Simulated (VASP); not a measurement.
Level of theory: vdW-DF2, VASP's PBE PAW potentials (set 64) (plane waves; VASP 6.6.1).

The input files of a VASP run:

### POSCAR
```
Mg3Sb2
1
    2.3367718139    -4.0474076778    -0.0000000000
    2.3367718139     4.0474076778     0.0000000000
    0.0000000000     0.0000000000     7.5047623586
Mg Sb
3 2
Direct
  0.0000000000   0.0000000000   0.0000000000
  0.3333330000   0.6666670000   0.6311496480
  0.6666670000   0.3333330000   0.3688503520
  0.3333330000   0.6666670000   0.2316527614
  0.6666670000   0.3333330000   0.7683472386
```

INCAR:
```
# general
SYSTEM   = Mg3Sb2
PREC     = Accurate
ENCUT    = 520
LREAL    = .FALSE.
LASPH    = .TRUE.

# electronic loop
EDIFF    = 1E-6
NELM     = 100
ALGO     = Normal
LMAXMIX  = 4

# smearing
ISMEAR   = 1
SIGMA    = 0.1

# functional
GGA      = ML
LUSE_VDW = .TRUE.
AGGAC    = 0.0
ZAB_VDW  = -1.8867

# ions
IBRION   = 2
NSW      = 60
ISIF     = 3
EDIFFG   = -0.02

# output
LWAVE    = .FALSE.
LCHARG   = .FALSE.
```

KPOINTS:
```
Automatic
0
gamma
7 7 4
0 0 0
```

POTCAR, in this order: Mg Sb (PBE.64 set). Program: vasp_std.

The resulting files:

### OSZICAR
```
       N       E                     dE             d eps       ncg     rms          rms(c)
DAV:   1     0.605854594489E+02    0.60585E+02   -0.51880E+03   672   0.100E+03
DAV:   2    -0.853273989485E+00   -0.61439E+02   -0.56680E+02   840   0.137E+02
DAV:   3    -0.532282770253E+01   -0.44696E+01   -0.42318E+01   856   0.381E+01
DAV:   4    -0.540372282858E+01   -0.80895E-01   -0.80731E-01   804   0.575E+00
DAV:   5    -0.540499803114E+01   -0.12752E-02   -0.12750E-02   848   0.888E-01    0.471E+00
DAV:   6    -0.470410249247E+01    0.70090E+00   -0.13157E+00   768   0.560E+00    0.261E+00
DAV:   7    -0.464993730249E+01    0.54165E-01   -0.61422E-01   800   0.426E+00    0.109E+00
DAV:   8    -0.466765823068E+01   -0.17721E-01   -0.52527E-02   704   0.193E+00    0.119E-01
DAV:   9    -0.466771009973E+01   -0.51869E-04   -0.65037E-04   876   0.216E-01    0.504E-02
DAV:  10    -0.466810075309E+01   -0.39065E-03   -0.86380E-04   724   0.290E-01    0.117E-02
DAV:  11    -0.466812062171E+01   -0.19869E-04   -0.59663E-05   816   0.681E-02    0.478E-03
DAV:  12    -0.466812799504E+01   -0.73733E-05   -0.12844E-05   772   0.390E-02    0.243E-03
DAV:  13    -0.466812880666E+01   -0.81161E-06   -0.21865E-06   768   0.164E-02
   1 F= -.46681288E+01 E0= -.46682371E+01  d E =-.466813E+01
```

**OUTCAR**
```
------------------------ aborting loop because EDIFF is reached ----------------------------------------
  FORCE on cell =-STRESS in cart. coord.  units (eV):
  Direction    XX          YY          ZZ          XY          YZ          ZX
  --------------------------------------------------------------------------------------
  Total       -0.0366408     -0.0366408      0.0341521      0.0000000      0.0000000      0.0000000
  in kB       -0.4135381     -0.4135381      0.3854502      0.0000000      0.0000000      0.0000000
  external PRESSURE =      -0.1472086 kB  Pullay stress =       0.0000000 kB
  volume of cell :      141.96
      direct lattice vectors                 reciprocal lattice vectors
     2.336771814 -4.047407678  0.000000000     0.213970400 -0.123535863  0.000000000
     2.336771814  4.047407678  0.000000000     0.213970400  0.123535863  0.000000000
     0.000000000  0.000000000  7.504762359     0.000000000  0.000000000  0.133248723
 POSITION                                       TOTAL-FORCE (eV/Angst)
 -----------------------------------------------------------------------------------
      0.00000      0.00000      0.00000        -0.000000     -0.000000      0.000000
      2.33677      1.34914      4.73663        -0.000000      0.000000     -0.012971
      2.33677     -1.34914      2.76813        -0.000000     -0.000000      0.012971
      2.33677      1.34914      1.73850        -0.000000     -0.000000     -0.002003
      2.33677     -1.34914      5.76626         0.000000      0.000000      0.002003
 -----------------------------------------------------------------------------------
    total drift:                               -0.000000     -0.000000      0.000000
  FREE ENERGIE OF THE ION-ELECTRON SYSTEM (eV)
  ---------------------------------------------------
  free  energy   TOTEN  =        -4.6681288067 eV

  energy  without entropy=       -4.6684537080  energy(sigma->0) =       -4.66823711

 reached required accuracy - stopping structural energy minimisation
```
(Selected blocks of OUTCAR.)

The compound is Mg3Sb2 in the a-la2o3 structure. It was relaxed first, which changed the volume by +9 %. The start is the result of an earlier pass.
